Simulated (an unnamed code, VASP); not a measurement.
# InS: VASP beside the unnamed code, part 3 of 3

Aim: how closely do two programs agree when they are given the same cell, functional and k mesh? The cell is taken from a series of runs on this material, whose earlier steps may have relaxed, scaled, displaced or heated it; both programs get it as it stands.

VASP 6.6.1 and the unnamed code.

So far: Set-up; VASP: zone-centre phonons, PBEsol, pair 1; the unnamed code: zone-centre phonons, PBEsol, pair 1; Differences.

## 5. VASP: zone-centre phonons, PBEsol, pair 2

Level of this step: PBEsol; plane waves and PAW (In_d, S) (VASP).

Second derivatives magnify differences that forces hide, and they need a tight electronic threshold.

Input file INCAR:

```
SYSTEM = InS
PREC = Accurate
ENCUT = 500
EDIFF = 1E-08
NELM = 120
ISMEAR = 0
SIGMA = 0.01
LREAL = .FALSE.
ALGO = Normal
GGA = PS
NBANDS = 25
LORBIT = 11
LWAVE = .FALSE.
LCHARG = .FALSE.
ISIF = 2
IBRION = 8
LASPH = .TRUE.
GGA_COMPAT = .FALSE.
EFERMI = MIDGAP
NELMDL = -8
KPAR = 2
```

Input file POSCAR:

```
InS
1.0
    3.8442011710      0.0000000000      0.0000000000
   -1.9221005855      3.3291758713      0.0000000000
    0.0000000000      0.0000000000     33.7000000000
In S
2 2
Direct
    0.3333333333      0.6666666667      0.3676185700
    0.3333333333      0.6666666667      0.2852004211
    0.6666666666      0.3333333334      0.4028629419
    0.6666666666      0.3333333334      0.2499560492
```

Input file KPOINTS:

```
Automatic mesh
0
Gamma
9 9 1
0 0 0
```

PAW data sets: In_d and S (PBE family, release 64).

Started as:

```sh
> mpirun -np 2 vasp_std
```

Numbers of over 12 decimals in the logs are rounded to 6 here.

Log:

```text
[banner, memory and clock lines left out]
running    2 mpi-ranks, on    1 nodes
[...]
[... a notice as in an earlier step ...]

 LDA part: xc-table for (Slater+PW92), standard interpolation
 POSCAR, INCAR and KPOINTS ok, starting setup
[...]
entering main loop
       N       E                     dE             d eps       ncg     rms          rms(c)
DAV:   1     0.302904720874E+03    0.30290E+03   -0.14821E+04   664   0.114E+03
DAV:   2     0.213532417585E+02   -0.28155E+03   -0.27712E+03   715   0.291E+02
DAV:   3    -0.163367699993E+02   -0.37690E+02   -0.36981E+02   806   0.130E+02
DAV:   4    -0.174919520037E+02   -0.11552E+01   -0.11520E+01   759   0.278E+01
[...]
DAV:  30    -0.167959593818E+02   -0.47057E-07   -0.27354E-11   477   0.106E-04    0.440E-05
DAV:  31    -0.167959593978E+02   -0.15962E-07    0.23950E-10   449   0.650E-05    0.226E-05
DAV:  32    -0.167959594060E+02   -0.81782E-08    0.27614E-10   428   0.409E-05
   1 F= -.16795959E+02 E0= -.16795959E+02  d E =0.000000E+00
[...]
RMM:  13    -0.102598644079E+00   -0.19881E-07    0.28034E-08  3939   0.396E-05    0.140E-05
RMM:  14    -0.102598629396E+00    0.14684E-07    0.56225E-08  4099   0.331E-05    0.302E-06
RMM:  15    -0.102598629501E+00   -0.10563E-09    0.40427E-08  2973   0.298E-05    0.305E-06
 first order change of Fermi-energy  -0.22983E-06
 force on displaced ion       3 direction 1 :  -5.881  -0.001  -0.000
 Linear response progress:
  Degree of freedom:   4/  4
       N       E                     dE             d eps       ncg     rms          rms(c)
RMM:   1    -0.139142946857E+00   -0.13914E+00    0.26595E-02  1186   0.192E+00
RMM:   2    -0.135923525235E+00    0.32194E-02   -0.40546E-03   963   0.636E-01    0.205E-01
RMM:   3    -0.136054277987E+00   -0.13075E-03   -0.14340E-03  1124   0.275E-01    0.673E-02
RMM:   4    -0.136095197653E+00   -0.40920E-04   -0.20388E-04  1133   0.811E-02    0.350E-02
[...]
RMM:  25    -0.136062726287E+00   -0.70476E-09    0.17072E-07   840   0.375E-05    0.119E-07
RMM:  26    -0.136062726529E+00   -0.24228E-09    0.17438E-07   727   0.373E-05    0.116E-07
RMM:  27    -0.136062726694E+00   -0.16559E-09    0.17671E-07   652   0.372E-05    0.893E-08
 first order change of Fermi-energy  -0.76612E+00
 force on displaced ion       3 direction 3 :  -0.000  -0.000  -7.338
 Linear response finished
```

Parts of OUTCAR (step 5):

```text
  Total       -0.0416779     -0.0416779     -0.0305413      0.0000000      0.0000000      0.0000000
  in kB       -0.1548259     -0.1548259     -0.1134555      0.0000000      0.0000000      0.0000000
  external PRESSURE =      -0.1410358 kB  Pullay stress =       0.0000000 kB

 POSITION                                       TOTAL-FORCE (eV/Angst)
 -----------------------------------------------------------------------------------
     -0.00000      2.21945     12.38875         0.000000      0.000000     -0.007778
     -0.00000      2.21945      9.61125         0.000000      0.000000      0.007778
      1.92210      1.10973     13.57648        -0.000000     -0.000000      0.005820
      1.92210      1.10973      8.42352        -0.000000     -0.000000     -0.005820
 -----------------------------------------------------------------------------------
    total drift:                               -0.000000      0.000000     -0.000160

[... 2 further parts left out ...]
```

## 6. The unnamed code: zone-centre phonons, PBEsol, pair 2

The same cell, functional and mesh now go to the unnamed code, which takes its cutoff from its data sets.

The cell is taken from a series of runs on this material, whose earlier steps may have relaxed, scaled, displaced or heated it; both programs get it as it stands.

Input file input.yaml:

```yaml
crystal:
  lattice:
    - [3.844201171, 0.0, 0.0]
    - [-1.9221005855, 3.3291758713, 0.0]
    - [0.0, 0.0, 33.7]
  atoms:
    - { symbol: In, position: [0.3333333333, 0.6666666667, 0.36761857] }
    - { symbol: In, position: [0.3333333333, 0.6666666667, 0.2852004211] }
    - { symbol: S, position: [0.6666666667, 0.3333333333, 0.4028629419] }
    - { symbol: S, position: [0.6666666667, 0.3333333333, 0.2499560492] }
  periodic: [true, true, false]
kpoints:
  mp_grid: { grid: [9, 9, 1] }
hamiltonian:
  xc: pbesol
  pseudopotentials: { kind: paw, paw: { folder: soft_1 }, xc_functional: pbe }
scf:
  occupations: { method: fixed }
output:
  eigenvalues: true
phonons:
  method: dfpt
```

Started as:

```sh
> dft run input.yaml --threads 4 --pin off --max-ram 16384MiB --backend cpu --events-out ev --progress --plain --runs-dir out
```

Log:

```text
[...]
Crystal: 4 atoms, lattice volume = 431.293 Å³
Basis set: ecut = 420 eV, 8381 PW (Γ), exchange–correlation on 54×54×480 points (8 copies of the dense FFT grid, shifted against one another)
Bands: 23, of which v1, the nominal top of the filled ones, is band 19 counted from 1 (18 counted from 0)
Symmetry: 12 space group operations
[...]
k-point 1: bands = [... 15 lower, -7.6284, -7.2575, -7.1764, -6.4356, -3.9979, -2.5915, -1.4603, -0.6609]
  k-point 2: bands = [... 15 lower, -8.2565, -7.5939, -7.4777, -6.4237, -3.3882, -2.9185, -1.3077, -1.1094]
  k-point 24: bands = [... 15 lower, -8.8555, -8.6506, -8.0438, -6.7602, -3.2104, -2.9077, -1.9341, -0.8777]
[...]
ASR residual: 3.089e-5 → 0.000e0 eV/Å²; symmetrization residual: 2.311e-5 eV/Å²
[...]
ASR residual per site (eV/Å²): 2.90e-5 3.09e-5 2.30e-5 2.41e-5
[...]
[key lines of the parts left out:]
SCF converged after 11 iterations
Free energy (F): -12822.803080 eV
Fermi energy:    -6.406681 eV
```

Run time: 70 s. Hardware: 4 threads of Arm Neoverse V1, shared host; peak memory 1.4 GiB.

## 7. Differences

Compared:

| quantity | unnamed code | VASP | difference |
| --- | --- | --- | --- |
| optical mode 1 to 2 (cm⁻¹) | 42.2 | 42.0 | +0.2 |
| optical mode 3 (cm⁻¹) | 134.8 | 134.9 | -0.03 % |
| optical mode 4 to 5 (cm⁻¹) | 250.0 | 248.9 | +0.44 % |
| optical mode 6 to 7 (cm⁻¹) | 252.1 | 251.0 | +0.44 % |
| optical mode 8 (cm⁻¹) | 281.7 | 281.6 | +0.02 % |
| optical mode 9 (cm⁻¹) | 289.7 | 290.5 | -0.28 % |

Modes are paired by rising frequency, not by their patterns, so a pair may set unlike modes beside each other; they are those without the splitting of longitudinal modes. Where the cell holds vacuum, a pressure given here is an average over it and none of the material.

## 8. Results

* r.m.s. difference of the optical zone-centre modes, each program's sorted by frequency (zone-centre phonons, PBEsol, pair 1): 0.88 cm⁻¹
* r.m.s. difference of the optical zone-centre modes, each program's sorted by frequency (zone-centre phonons, PBEsol, pair 2): 0.79 cm⁻¹

What this shows: The r.m.s. difference of the optical zone-centre modes, each program's sorted by frequency is 0.88 cm⁻¹ (zone-centre phonons, PBEsol, pair 1). How closely two codes agree says nothing of how well the functional describes the real material.

[Lines on the potential files, build, host, timing and source positions are cut from VASP's logs without a mark.]

[Logs are printed without paths, hosts, clocks, repeated set-up lines and the standing remarks that a program may print on its own settings, such as how far it seeks lower states.]

[Hosts, paths, dates, database ids (printed as entryN), source tags and the programs' standing remarks are cut or masked in the printed files.]

[VASP runs that did not converge can be left out without a line of their own.]
